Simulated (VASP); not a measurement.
# Puckered GeS monolayer in VASP, part 3 of 3

How does puckered GeS monolayer behave as a surface?

VASP 6.6.1; PBE with D3(BJ); plane waves and PAW (Ge, S).

So far. Step 2 (Surface relaxation): The run ended after 13 ionic steps, 0.032 eV below its first step, once forces and stress met EDIFFG = -0.02. Step 3 (Vacuum level and density of states): The vacuum level lies 4.83 eV above the highest filled level at the upper face; both faces agree, as the slab has next to no dipole.

### 4. The slab in a field, field -0.1

A field across the slab, with the atoms held, gives the electronic response: the dipole changes linearly with the field, and the energy has a linear term from the slab's own dipole and a quadratic one from its polarisability.

INCAR reads:

```
SYSTEM = GeS
PREC = Normal
ENCUT = 340
EDIFF = 1E-06
NELM = 120
ISMEAR = -1
SIGMA = 0.05
LREAL = .FALSE.
ALGO = Fast
GGA = PE
IVDW = 12
NBANDS = 16
LORBIT = 11
LWAVE = .FALSE.
LCHARG = .FALSE.
KPAR = 2
IDIPOL = 3
LDIPOL = .TRUE.
DIPOL = 0.5 0.5 0.5
EFIELD = -0.1
LVHAR = .TRUE.
```

POSCAR reads:

```
GeS
1.0
    4.2594519951      0.0000000000      0.0000000000
    0.0000000000      3.7061558040      0.0000000000
    0.0000000000      0.0000000000     20.4400000000
Ge S
2 2
Direct
    0.0559060576      0.0000000000      0.4375605203
    0.5559060576      0.5000000000      0.5624394797
    0.4440939424      0.5000000000      0.4466891669
    0.9440939424      0.0000000000      0.5533108331
```

KPOINTS reads:

```
Automatic mesh
0
Gamma
8 8 1
0 0 0
```

PAW data sets: Ge and S (PBE family, release 64).

Started as:

```bash
mpirun -np 2 vasp_std
```

The program printed:

```text
[... set-up lines as in an earlier step ...]
 entering main loop
       N       E                     dE             d eps       ncg     rms          rms(c)
DAV:   1     0.119014769569E+03    0.11901E+03   -0.51545E+03   800   0.628E+02
DAV:   2    -0.990763427139E+00   -0.12001E+03   -0.11443E+03  1248   0.139E+02
DAV:   3    -0.181773001143E+02   -0.17187E+02   -0.17048E+02  1072   0.623E+01
DAV:   4    -0.186762276248E+02   -0.49893E+00   -0.49702E+00  1096   0.128E+01
DAV:   5    -0.186874957824E+02   -0.11268E-01   -0.11263E-01  1032   0.195E+00    0.877E+00
RMM:   6    -0.181828312350E+02    0.50466E+00   -0.82489E-01   830   0.386E+00    0.571E+00
RMM:   7    -0.181682532440E+02    0.14578E-01   -0.37982E-01   898   0.281E+00    0.142E+00
RMM:   8    -0.181469583153E+02    0.21295E-01   -0.54997E-02   896   0.128E+00    0.192E-01
RMM:   9    -0.181455648622E+02    0.13935E-02   -0.49909E-03  1041   0.486E-01    0.969E-02
RMM:  10    -0.181443774783E+02    0.11874E-02   -0.30805E-03  1004   0.278E-01    0.845E-02
RMM:  11    -0.181444229384E+02   -0.45460E-04   -0.81684E-04  1068   0.148E-01    0.535E-02
RMM:  12    -0.181449988192E+02   -0.57588E-03   -0.66943E-04   986   0.114E-01    0.547E-02
RMM:  13    -0.181452054212E+02   -0.20660E-03   -0.17286E-04  1086   0.608E-02    0.222E-02
RMM:  14    -0.181456420067E+02   -0.43659E-03   -0.57523E-05   990   0.385E-02    0.738E-03
RMM:  15    -0.181458191531E+02   -0.17715E-03   -0.20986E-05   970   0.201E-02    0.315E-03
RMM:  16    -0.181459021967E+02   -0.83044E-04   -0.10626E-05   919   0.130E-02    0.236E-03
RMM:  17    -0.181459393043E+02   -0.37108E-04   -0.65256E-06   904   0.900E-03    0.310E-03
RMM:  18    -0.181459526840E+02   -0.13380E-04   -0.16551E-06   799   0.475E-03    0.131E-03
RMM:  19    -0.181459671410E+02   -0.14457E-04   -0.11462E-06   780   0.364E-03    0.768E-04
RMM:  20    -0.181459730781E+02   -0.59371E-05   -0.44652E-07   617   0.234E-03    0.232E-04
RMM:  21    -0.181459780093E+02   -0.49312E-05   -0.27308E-07   632   0.189E-03    0.259E-04
RMM:  22    -0.181459791130E+02   -0.11037E-05   -0.72644E-08   429   0.147E-03    0.234E-04
RMM:  23    -0.181459794433E+02   -0.33028E-06   -0.20164E-08   344   0.127E-03
   1 F= -.19027759E+02 E0= -.19027759E+02  d E =-.174668E-07
```

It took 17 s on 2 MPI ranks of Intel Xeon Platinum 8559C (Emerald Rapids), shared host; peak memory 0.43 GiB.

From OUTCAR (step 4):

```text
 Found     25 irreducible k-points:

   NELECT =      20.0000    total number of electrons

 dipolmoment           0.000000      0.000000     -0.042552 electrons x Angstroem

 E-fermi :  -1.7576

 k-point     1 :       0.0000    0.0000    0.0000
  band No.  band energies     occupation
    ...
      6      -6.1667      2.00000
      7      -5.6964      2.00000
      8      -4.2990      2.00000
      9      -4.2550      2.00000
     10      -2.7147      2.00000
     11      -0.8920      0.00000
     12       0.3493      0.00000
     13       1.0558      0.00000
     14       1.6355      0.00000
     15       1.9229      0.00000
    ...

 k-point     2 :       0.1250    0.0000    0.0000
  band No.  band energies     occupation
    ...
      6      -5.8672      2.00000
      7      -5.6135      2.00000
      8      -4.2457      2.00000
      9      -3.8913      2.00000
     10      -2.9090      2.00000
     11      -0.7454      0.00000
     12       0.4746      0.00000
     13       0.6886      0.00000
     14       1.5917      0.00000
     15       1.7558      0.00000
    ...

 Edisp (eV)   -0.88178

  Total      -0.00444     0.00236     0.01428     0.00000     0.00000     0.00937
  in kB      -0.02206     0.01173     0.07093     0.00000     0.00000     0.04651
  external pressure =        0.02 kB  Pullay stress =        0.00 kB

 POSITION                                       TOTAL-FORCE (eV/Angst)
 -----------------------------------------------------------------------------------
      0.23813      0.00000      8.94374        -0.010025      0.000000      0.016239
      2.36786      1.85308     11.49626        -0.015011      0.000000      0.030689
      1.89160      1.85308      9.13033         0.005289      0.000000     -0.034728
      4.02132      0.00000     11.30967         0.019747      0.000000     -0.012200
 -----------------------------------------------------------------------------------
    total drift:                               -0.002415      0.000000      0.000005

  FREE ENERGIE OF THE ION-ELECTRON SYSTEM (eV)
  ---------------------------------------------------
  free  energy   TOTEN  =       -19.0277588302 eV

  energy  without entropy=      -19.0277588127  energy(sigma->0) =      -19.02775882

 vacuum level on the upper side and lower side of the slab         3.029         1.558

 total charge
# of ion       s       p       d       tot
------------------------------------------
    1        1.320   0.786   0.066   2.171
    2        1.322   0.782   0.066   2.170
    3        1.353   2.341   0.000   3.694
    4        1.353   2.339   0.000   3.693
--------------------------------------------------
tot          5.349   6.248   0.131  11.727

[... 9 parts as in an earlier step ...]

[... 5 further parts left out ...]
```

This step gave:

* electronic cycles: 23
* Fermi energy: -1.758 eV
* dipole moment: 0, 0, -0.04255 e·Å
* least direct gap on the k-mesh: 1.823 eV

Zero at the Fermi level. Planar average of the electrostatic potential against height:

```
height (Å)  planar average of the electrostatic potential (eV)
         0                                                4.05
         1                                                3.37
         2                                                3.47
         3                                                3.57
         4                                                3.67
         5                                                3.77
         6                                                3.86
         7                                                3.83
         8                                                1.44
         9                                               -12.5
        10                                               0.272
        11                                               -10.5
        12                                               -4.67
        13                                                3.60
        14                                                4.16
        15                                                4.28
        16                                                4.39
        17                                                4.49
        18                                                4.59
        19                                                4.69
        20                                                4.79
```

VASP counts the dipole in electrons times Å, so a positive number points the physical dipole along −c. A positive EFIELD is likewise a physical field along −c.

Energy at zero smearing: -19.02776 eV.

### 5. The slab in a field, field 0.1

Edit INCAR of step 4 so:

```diff
@@ -19,3 +19,3 @@
 DIPOL = 0.5 0.5 0.5
-EFIELD = -0.1
+EFIELD = 0.1
 LVHAR = .TRUE.
```

POSCAR is that of step 4.

KPOINTS is that of step 4.

Started as:

```bash
mpirun -np 2 vasp_std
```

The program printed:

```text
[... set-up lines as in an earlier step ...]
 entering main loop
       N       E                     dE             d eps       ncg     rms          rms(c)
DAV:   1     0.119065303415E+03    0.11907E+03   -0.51530E+03   800   0.628E+02
DAV:   2    -0.896458167428E+00   -0.11996E+03   -0.11453E+03  1232   0.139E+02
DAV:   3    -0.182078758289E+02   -0.17311E+02   -0.17160E+02  1104   0.625E+01
DAV:   4    -0.186756923996E+02   -0.46782E+00   -0.46613E+00  1080   0.127E+01
DAV:   5    -0.186874778483E+02   -0.11785E-01   -0.11768E-01  1104   0.193E+00    0.877E+00
RMM:   6    -0.181828234433E+02    0.50465E+00   -0.82450E-01   830   0.386E+00    0.571E+00
RMM:   7    -0.181682624721E+02    0.14561E-01   -0.38000E-01   894   0.281E+00    0.142E+00
RMM:   8    -0.181469514259E+02    0.21311E-01   -0.54823E-02   896   0.127E+00    0.190E-01
RMM:   9    -0.181455478654E+02    0.14036E-02   -0.50094E-03  1036   0.488E-01    0.958E-02
RMM:  10    -0.181443748224E+02    0.11730E-02   -0.30858E-03  1005   0.279E-01    0.822E-02
RMM:  11    -0.181444270061E+02   -0.52184E-04   -0.84722E-04  1072   0.150E-01    0.560E-02
RMM:  12    -0.181449984490E+02   -0.57144E-03   -0.65754E-04   988   0.113E-01    0.547E-02
RMM:  13    -0.181452108495E+02   -0.21240E-03   -0.17032E-04  1080   0.602E-02    0.234E-02
RMM:  14    -0.181456548264E+02   -0.44398E-03   -0.58815E-05   996   0.388E-02    0.694E-03
RMM:  15    -0.181458197953E+02   -0.16497E-03   -0.20607E-05   966   0.199E-02    0.313E-03
RMM:  16    -0.181459028155E+02   -0.83020E-04   -0.10718E-05   924   0.132E-02    0.251E-03
RMM:  17    -0.181459391708E+02   -0.36355E-04   -0.65480E-06   901   0.910E-03    0.332E-03
RMM:  18    -0.181459531108E+02   -0.13940E-04   -0.17503E-06   808   0.493E-03    0.121E-03
RMM:  19    -0.181459670520E+02   -0.13941E-04   -0.11513E-06   779   0.360E-03    0.646E-04
RMM:  20    -0.181459735405E+02   -0.64885E-05   -0.47561E-07   646   0.241E-03    0.254E-04
RMM:  21    -0.181459781449E+02   -0.46043E-05   -0.25413E-07   604   0.186E-03    0.313E-04
RMM:  22    -0.181459791336E+02   -0.98870E-06   -0.70016E-08   431   0.147E-03
   1 F= -.19027759E+02 E0= -.19027759E+02  d E =-.174674E-07
```

Wall time 21 s (2 MPI ranks); peak memory 0.42 GiB.

OUTCAR, selected parts (step 5):

```text
   NELECT =      20.0000    total number of electrons

 dipolmoment           0.000000      0.000000      0.042558 electrons x Angstroem

 E-fermi :  -1.7577

 k-point     1 :       0.0000    0.0000    0.0000
  band No.  band energies     occupation
    ...
      6      -6.1667      2.00000
      7      -5.6965      2.00000
      8      -4.2991      2.00000
      9      -4.2550      2.00000
     10      -2.7147      2.00000
     11      -0.8921      0.00000
     12       0.3492      0.00000
     13       1.0558      0.00000
     14       1.6376      0.00000
     15       1.9229      0.00000
    ...

 Edisp (eV)   -0.88178

  Total      -0.00449     0.00232     0.01427     0.00000     0.00000    -0.00937
  in kB      -0.02228     0.01153     0.07088     0.00000     0.00000    -0.04653
  external pressure =        0.02 kB  Pullay stress =        0.00 kB

 POSITION                                       TOTAL-FORCE (eV/Angst)
 -----------------------------------------------------------------------------------
      0.23813      0.00000      8.94374        -0.014993      0.000000     -0.030726
      2.36786      1.85308     11.49626        -0.010016      0.000000     -0.016221
      1.89160      1.85308      9.13033         0.019709      0.000000      0.012224
      4.02132      0.00000     11.30967         0.005300      0.000000      0.034722
 -----------------------------------------------------------------------------------
    total drift:                               -0.002480      0.000000      0.000029

  FREE ENERGIE OF THE ION-ELECTRON SYSTEM (eV)
  ---------------------------------------------------
  free  energy   TOTEN  =       -19.0277585204 eV

  energy  without entropy=      -19.0277585030  energy(sigma->0) =      -19.02775851

 vacuum level on the upper side and lower side of the slab         1.558         3.029

[... 9 parts as in an earlier step ...]

[... 8 further parts left out ...]
```

This step gave:

```
electronic cycles : 22
dipole moment     : 0, 0, 0.04256 e·Å
```

Zero at the Fermi level. Planar average of the electrostatic potential against height:

height (Å), planar average of the electrostatic potential (eV) and a bar from the least value:
```
      0.0        4.1 #############################
      0.5        4.8 ##############################
      1.0        4.7 ##############################
      1.5        4.7 ##############################
      2.0        4.6 ##############################
      2.5        4.6 ##############################
      3.0        4.5 ##############################
      3.5        4.5 #############################
      4.0        4.4 #############################
      4.5        4.4 #############################
      5.0        4.3 #############################
      5.5        4.3 #############################
      6.0        4.2 #############################
      6.5        4.2 #############################
      7.0        4.0 #############################
      7.5        3.5 ############################
      8.0        1.5 ########################
      8.5       -5.8 ############
      9.0      -12.5 
      9.5       -9.4 #####
     10.0        0.3 ######################
     10.5       -0.3 #####################
     11.0      -10.5 ###
     11.5      -12.1 #
     12.0       -4.7 ##############
     12.5        1.9 #########################
     13.0        3.5 ############################
     13.5        3.8 ############################
     14.0        3.9 ############################
     14.5        3.9 ############################
     15.0        3.8 ############################
     15.5        3.8 ############################
     16.0        3.7 ############################
     16.5        3.7 ############################
     17.0        3.6 ############################
     17.5        3.6 ############################
     18.0        3.5 ############################
     18.5        3.5 ############################
     19.0        3.4 ############################
     19.5        3.4 ############################
     20.0        3.3 ###########################
```

Energy at zero smearing: -19.02776 eV.

### 6. Derived quantities

This step: slab, PBE + D3(BJ); plane waves and PAW (VASP 6.6.1).

No new run; the numbers come from the runs before.

This step gave:

```yaml
polarisability_per_area_of_the_slab_or_monolayer: 0.3882 Å
ionisation_potential_at_the_upper_face: 4.832 eV
```

VASP counts both for electrons: a positive EFIELD is a field along -c, and a positive dipole, in electrons times A, points along -c. Field, by row:

```
EFIELD (eV/Å)  dipole along z (e Å)  energy change (eV)
         -0.1              -0.04255           -0.002127
            0                     0                   0
          0.1               0.04256           -0.002126
```

The polarisability is the slope of the dipole against the field, as a volume for each unit of area.

### 7. Outcome

| Quantity | Value |
| --- | --- |
| ionisation potential of the clean slab | 4.83 eV |
| polarisability per area of the slab or monolayer | 0.388 Å |

What this shows: The ionisation potential is 4.83 eV at both faces. The atom that ends on top (Ge) moved outwards by 0.06 Å, counted from the mean of all atoms. Semilocal band edges put the ionisation potential too low and the gap too small. The slab has a gap, so the level below the vacuum is counted from the highest filled level.

[Lines on the potential files, build, host, timing and source positions are cut from VASP's logs without a mark.]

[Logs are printed without paths, hosts, clocks, repeated set-up lines and the standing remarks that a program may print on its own settings, such as how far it seeks lower states.]

[Hosts, paths, dates, database ids (printed as entryN), source tags and the programs' standing remarks are cut or masked in the printed files.]

[Runs that stopped without an error message from VASP are left out.]

[In band tables of VASP the shares of atoms and orbitals are scaled to a sum of 1 inside the atoms' spheres.]
